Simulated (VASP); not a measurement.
OSZICAR of a VASP run on HgSe (zinc blende):

**OSZICAR**
```
       N       E                     dE             d eps       ncg     rms          rms(c)
DAV:   1     0.107578640804E+03    0.10758E+03   -0.81263E+03  4470   0.114E+03
DAV:   2     0.406749106362E+00   -0.10717E+03   -0.10170E+03  4971   0.269E+02
DAV:   3    -0.435699046544E+01   -0.47637E+01   -0.47385E+01  5246   0.579E+01
DAV:   4    -0.438509267354E+01   -0.28102E-01   -0.28072E-01  4891   0.455E+00
DAV:   5    -0.438525290144E+01   -0.16023E-03   -0.16022E-03  5271   0.329E-01    0.681E+00
DAV:   6    -0.408758526532E+01    0.29767E+00   -0.62889E-01  6462   0.118E+01    0.541E+00
DAV:   7    -0.407955544789E+01    0.80298E-02   -0.12071E-01  4861   0.283E+00    0.253E+00
DAV:   8    -0.407889066820E+01    0.66478E-03   -0.13942E-02  4651   0.167E+00    0.196E-01
DAV:   9    -0.407873622524E+01    0.15444E-03   -0.20449E-03  5351   0.694E-01    0.705E-02
DAV:  10    -0.407874238430E+01   -0.61591E-05   -0.19309E-04  4636   0.196E-01    0.332E-02
DAV:  11    -0.407875968616E+01   -0.17302E-04   -0.53344E-05  4626   0.835E-02    0.126E-02
DAV:  12    -0.407875741375E+01    0.22724E-05   -0.11535E-05  4846   0.501E-02    0.521E-03
DAV:  13    -0.407875771895E+01   -0.30520E-06   -0.17492E-06  4596   0.889E-03    0.321E-03
DAV:  14    -0.407875762818E+01    0.90770E-07   -0.13577E-07  3918   0.403E-03
   1 F= -.40787576E+01 E0= -.40788162E+01  d E =0.175651E-03
```

### Question
Which electronic solver shows in the log?

### Answer
It is blocked Davidson (ALGO = Normal, or the opening steps of other solvers). The INCAR had ALGO = Normal.

### Question
Can the final energy be trusted as converged?

### Answer
The run converged. It stopped with EDIFF = 1E-7, NELM = 100 (PBE GGA, plane waves, VASP's PBE PAW potentials (set 64)).

The compound is HgSe in the zinc blende structure. This cell was strained or had an atom moved on purpose.
